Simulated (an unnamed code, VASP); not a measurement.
# BaZrSeO2: VASP beside the unnamed code, part 2 of 2

Wanted: the spread between two codes on one cell, functional and k mesh. The cell is invented: As first built, before any earlier steps moved the atoms or strained the cell (in the runner's words): Se for half of the O in the BaZrO3 structure of space group Pm-3m. It may not be a known or stable phase. The two relaxations start from unlike cells of this crystal (the structure described is the unnamed code's start), so only their ends are compared.

VASP 6.6.1 and the unnamed code.

So far: Starting point; VASP: relaxation of cell and atoms, LDA.

### 3. The unnamed code: relaxation of cell and atoms, LDA

Level of this step: the unnamed code beside VASP: Kohn-Sham DFT, plane waves, LDA (unnamed code).

The unnamed code runs on its default PAW (the set named soft_2) files.

Its own start cell and the same functional (in two slightly different forms), mesh and smearing now go to the unnamed code, which takes its cutoff from its data sets.

Input file input.yaml:

```yaml
crystal:
  lattice:
    - [4.391945345, 0.0, 0.0]
    - [0.0, 4.391945345, 0.0]
    - [0.0, 0.0, 4.391945345]
  atoms:
    - { symbol: Ba, position: [0.0, 0.0, 0.0] }
    - { symbol: Zr, position: [0.5, 0.5, 0.5] }
    - { symbol: O, position: [0.5, 0.0, 0.5] }
    - { symbol: O, position: [0.5, 0.5, 0.0] }
    - { symbol: Se, position: [0.0, 0.5, 0.5] }
kpoints:
  mp_grid: { grid: [6, 6, 6] }
scf:
  occupations: { method: gaussian, width: 0.03 }
hamiltonian:
  xc: lda
output:
  forces: true
  stress: true
relax:
  f_tol: 0.02
  max_steps: 60
  cell: {}
```

Run with:

```
dft run input.yaml --threads 2 --pin off --max-ram 4096MiB --backend cpu --events-out ev --progress --plain --runs-dir out
```

Numbers of over 12 decimals in the logs are rounded to 6 here.

Output:

```text
Engine: dft, aarch64-unknown-linux-gnu
Pseudopotentials: kind: paw
Pseudopotential: Ba, paw, valence charge 10, recommended cutoff 420 eV (normal), Ba.paw
Pseudopotential: Zr, paw, valence charge 12, recommended cutoff 420 eV (normal), Zr.paw
Pseudopotential: O, paw, valence charge 6, recommended cutoff 420 eV (normal), O.paw
Pseudopotential: Se, paw, valence charge 16, recommended cutoff 420 eV (normal), Se.paw
Functional definition: SPW92
  exchange = slater_x
  correlation = pw_c
Crystal: 5 atoms, lattice volume = 84.717 Å³
Basis set: ecut = 420 eV, 1647 PW (Γ)
Bands: 30, of which v1, the nominal top of the filled ones, is band 25 counted from 1 (24 counted from 0)
Symmetry: 16 space group operations
Space group: P4/mmm (ITA 123), of the structure as read, at distance tolerance 4.4e-5 Å
k-points: 40 of 216
Non-local potential: Ba, projectors of the file, l = 0: 3, l = 1: 2, l = 2: 2, l = 3: 2
Non-local potential: Zr, projectors of the file, l = 0: 3, l = 1: 2, l = 2: 2, l = 3: 2
Non-local potential: O, projectors of the file, l = 0: 2, l = 1: 2, l = 2: 1
Non-local potential: Se, projectors of the file, l = 0: 2, l = 1: 2, l = 2: 3, l = 3: 1
PAW form: soft (Blöchl's): semilocal exchange-correlation on the pseudo side does not see the compensation charge
PAW frozen core: Ba, regenerated for the run's functional, and the local potential with it (the file was generated under x = pbe(κ = 0.804, μ = 0.219515), c = pbe(β = 0.066725))
PAW frozen core: Zr, regenerated for the run's functional, and the local potential with it (the file was generated under x = pbe(κ = 0.804, μ = 0.219515), c = pbe(β = 0.066725))
PAW frozen core: O, regenerated for the run's functional, and the local potential with it (the file was generated under x = pbe(κ = 0.804, μ = 0.219515), c = pbe(β = 0.066725))
PAW frozen core: Se, regenerated for the run's functional, and the local potential with it (the file was generated under x = pbe(κ = 0.804, μ = 0.219515), c = pbe(β = 0.066725))
PAW one-centre angular grid: Ba, 194 points (default); XC on 64 Gauss nodes
PAW one-centre angular grid: Zr, 590 points (default); XC on 64 Gauss nodes
PAW one-centre angular grid: O, 110 points (default); XC on 64 Gauss nodes
PAW one-centre angular grid: Se, 590 points (default); XC on 64 Gauss nodes
Initial density: superposition of atomic densities (neutral atoms: chi_scale 0, normalization atom), corrected by the library's trained network
Initial wavefunctions: pseudopotential atomic-orbital guess
Functional: x = slater, c = lda
SCF iter   1: F=—  HF=-16355.929940 eV  |F-HF|=—  |Δ(HF+E_count)|=         —  Δρ=1.66e-2  dr2=2.51e-1  ethr=1.77e-3  ⟨swp⟩=7.2  Hψ=5682  notcnv=0
preconditioner: auto → Resta (q_TF=auto, 2.499 Å⁻¹)  ε∞=5.2  [insulator: Δε(μ)=0.279 eV  Ē_g=10.793 eV  σ=0.030 eV  W_gap=0.57  n_scr=26 (ndim 8)  ℏωp=22.1 eV  f_vac=0.003  D(μ)=0.45/eV (n_scr^D=0)  ε∞_Penn≈5.2]
SCF iter   2: F=—  HF=-16355.882476 eV  |F-HF|=—  |Δ(HF+E_count)|=   4.75e-2  Δρ=7.71e-3  dr2=3.10e-2  ethr=5.02e-4  ⟨swp⟩=2.3  Hψ=2281  notcnv=0  defer=36
SCF iter   3: F=—  HF=-16355.875396 eV  |F-HF|=—  |Δ(HF+E_count)|=   7.08e-3  Δρ=2.29e-3  dr2=4.35e-3  ethr=6.21e-5  ⟨swp⟩=2.0  Hψ=1948  notcnv=0  defer=38
SCF iter   4: F=—  HF=-16355.874014 eV  |F-HF|=—  |Δ(HF+E_count)|=   1.38e-3  Δρ=4.95e-4  dr2=2.50e-4  ethr=8.71e-6  ⟨swp⟩=2.0  Hψ=2022  notcnv=0  defer=38
SCF iter   5: F=—  HF=-16355.873945 eV  |F-HF|=—  |Δ(HF+E_count)|=   6.91e-5  Δρ=1.06e-4  dr2=1.78e-5  ethr=5.01e-7  ⟨swp⟩=2.0  Hψ=2137  notcnv=0  defer=38
SCF iter   6: F=—  HF=-16355.873936 eV  |F-HF|=—  |Δ(HF+E_count)|=   9.67e-6  Δρ=5.05e-5  dr2=3.82e-6  ethr=3.55e-8  ⟨swp⟩=2.0  Hψ=2141  notcnv=0  defer=37
SCF iter   7: F=—  HF=-16355.873935 eV  |F-HF|=—  |Δ(HF+E_count)|=   1.02e-6  Δρ=1.56e-5  dr2=3.22e-7  ethr=7.63e-9  ⟨swp⟩=2.0  Hψ=2119  notcnv=0  defer=37
SCF iter   8: F=-16355.873934 eV  HF=-16355.873934 eV  |F-HF|=5.11e-9  |Δ(HF+E_count)|=   8.69e-8  Δρ=4.30e-6  dr2=2.46e-8  ethr=2.00e-10  ⟨swp⟩=5.0  Hψ=4607  notcnv=0
SCF 1 converged in 8 iterations: F = -16355.873934 eV  dr2 = 2.46e-8
  greatest PAW one-centre occupation: 1.000 electrons in one spin orbital (limit 2), on the Se atom at site 4 (counted from 0), in its partial waves of l = 2
relax step   1: F+E_penalty+E_count = -16355.87393446 eV  Δ(F+E_penalty+E_count) = +0.000e0 eV  max|allowed force component| = 9.940e-30 eV/Å  Δτ_max = 0.0000 Å  P = +18.412 GPa  Ω = 84.717 Å³  (8 SCF iters, dr2 threshold 1.00e-7 eV, accepted)
[...]
relax step   9: F+E_penalty+E_count = -16358.67919676 eV  Δ(F+E_penalty+E_count) = +2.128e-4 eV  max|allowed force component| = 8.283e-30 eV/Å  Δτ_max = 0.0000 Å  P = -0.004 GPa  Ω = 93.804 Å³  energy of the carried Pulay correction = -3.512e-3 eV  (4 SCF iters, dr2 threshold 5.00e-7 eV, accepted)
[...]
relax step  10: F+E_penalty+E_count = -16358.68308609 eV  Δ(F+E_penalty+E_count) = -3.889e-3 eV  max|allowed force component| = 1.136e-29 eV/Å  Δτ_max = 0.0000 Å  P = +0.009 GPa  Ω = 93.804 Å³  stress off target by 7.00e-2 GPa  SCF on the basis re-selected at this cell (its energy is not comparable with the rows above)  (7 SCF iters)
[...]
relax step  11: F+E_penalty+E_count = -16358.68304580 eV  Δ(F+E_penalty+E_count) = +4.029e-5 eV  max|allowed force component| = 4.899e-29 eV/Å  Δτ_max = 0.0000 Å  P = -0.002 GPa  Ω = 93.826 Å³  energy of the carried Pulay correction = -4.913e-5 eV  (4 SCF iters, dr2 threshold 1.23e-8 eV, accepted)
[...]
relax step  12: F+E_penalty+E_count = -16358.68305491 eV  Δ(F+E_penalty+E_count) = -9.107e-6 eV  max|allowed force component| = 4.442e-29 eV/Å  Δτ_max = 0.0000 Å  P = -0.002 GPa  Ω = 93.826 Å³  stress off target by 3.29e-3 GPa  SCF on the basis re-selected at this cell (its energy is not comparable with the rows above)  (5 SCF iters)
basis re-selected at this cell: Δ(F+E_penalty+E_count) = -9.107e-6 eV, ΔP = +0.000 GPa vs the last step (what re-selecting the basis moved, of the pressure what is left beyond the Pulay correction that the steps carried, after the strain that the cell walked since its last selection, with what the two solves' SCF thresholds leave and, on support functions, any second-order correction that the steps lacked; it is no m [...]
SCF converged after 5 iterations
Free energy (F): -16358.683055 eV
Harris-Foulkes:  -16358.683055 eV  (|F-HF|=7.28e-12)
Internal energy: -16358.683055 eV  (E = F + TS)
E sigma→0 (E₀):  -16358.683055 eV
Fermi energy:    10.170919 eV
--- Per-component energies (eV) ---
  E_band       = -494.701934
  E_kinetic    = 974.530930
  E_local      = -4231.405457  (includes V_loc(G=0)·N_el)
  E_nonlocal   = -350.888561
  E_hartree    = 1853.495523
  E_xc         = -580.659767
  E_vxc        = -617.411233  (∫ρ·V_xc dr)
  E_paw        = -10024.447517  (= ΣΔE_a)
  E_vpaw       = 23.477041  (= ΣTr[D̂ρ^β])
  E_aug_tail   = 0.004391  (compensation charges beyond the density's cutoff)
  E_ewald      = -4002.376718
  E_core_change = 3.064122  (= ΣΔE_core)
  E_smearing   = -0.000000  (= −TS)
  E_closure    = -0.000000  (closes the sum)
  Σ components = -16358.683055   (vs F -16358.683055, Δ=0.00e0)
--- Forces (eV/Å), atoms counted from 1 ---
  atom   1  Ba     0.00000000     0.00000000     0.00000000
  atom   2  Zr    -0.00000000     0.00000000     0.00000000
  atom   3  O      0.00000000    -0.00000000     0.00000000
  atom   4  O      0.00000000    -0.00000000     0.00000000
  atom   5  Se     0.00000000     0.00000000    -0.00000000
  max |Σ_I F_I| component: 9.34e-29 eV/Å
--- Stress (GPa, compression-positive) ---
        0.001441       0.000000       0.000000
        0.000000      -0.003287       0.000000
        0.000000       0.000000      -0.003287
  P = ⅓ Tr σ = -0.0017 GPa (-0.017 kbar)
--- Relaxed structure (9 steps of the walk, 9 accepted, 3 SCFs on fresh bases) ---
  F+E_penalty+E_count = -16358.68305491 eV   max|allowed force component| = 4.442e-29 eV/Å   (the final SCF, on the basis selected at the relaxed cell)
  cell:  # Å, volume = 93.8261 Å³
    - [5.238720, 0, 0.0]
    - [0, 4.232034, 0.0]
    - [0.0, 0.0, 4.232034]
  atoms:
    - { symbol: Ba, position: [0, 0, 0.0] }
    - { symbol: Zr, position: [0.500000, 0.5, 0.5] }
    - { symbol: O, position: [0.500000, 0, 0.5] }
    - { symbol: O, position: [0.500000, 0.5, 0.0] }
    - { symbol: Se, position: [0, 0.5, 0.5] }
```

Wall time 33 s (2 threads of Arm Neoverse V2, shared host); peak memory 0.45 GiB.

The column dr2 measures how far the density is from self-consistency, as an energy; F and HF (Harris–Foulkes) agree once it is small.

### 4. Differences

Known differences besides the potentials themselves: the data sets hold 50 valence electrons in the unnamed code (on its default PAW (the set named soft_2) files) and 40 in VASP; the cutoff is 420 eV in the unnamed code and 600 eV in VASP; VASP's log shows a relativistic correction to its local exchange, the unnamed code's none; the unnamed code adds a Pulay correction to the stress that steers its cell, VASP none. Total energies have different zeros and are not compared.

Compared:

| quantity | unnamed code | VASP | difference |
| --- | --- | --- | --- |
| volume (Å³) | 93.83 | 94.50 | -0.71 % |
| edge a after relaxation, in the typed setting (Å) | 5.239 | 5.242 | -0.07 % |
| edge b after relaxation, in the typed setting (Å) | 4.232 | 4.246 | -0.32 % |

### 5. Outcome

```yaml
difference_in_volume_relaxation_of_cell_and_atoms_lda: -0.71 %
```

What this shows: The difference in volume is -0.71 % (relaxation of cell and atoms, LDA), within the 1.2 % picked in this series as the mark of a large difference, as far as the stopping tolerances let one tell. The data sets hold unlike numbers of valence electrons (50 in the unnamed code and 40 in VASP), so part of the differences may come from the potentials. How closely two codes agree says nothing of how well the functional describes the real material.

[Lines on the potential files, build, host, timing and source positions are cut from VASP's logs without a mark.]

[Logs are printed without paths, hosts, clocks, repeated set-up lines and the standing remarks that a program may print on its own settings, such as how far it seeks lower states.]

[Hosts, paths, dates, database ids (printed as entryN), source tags and the programs' standing remarks are cut or masked in the printed files.]

[VASP runs that did not converge can be left out without a line of their own.]
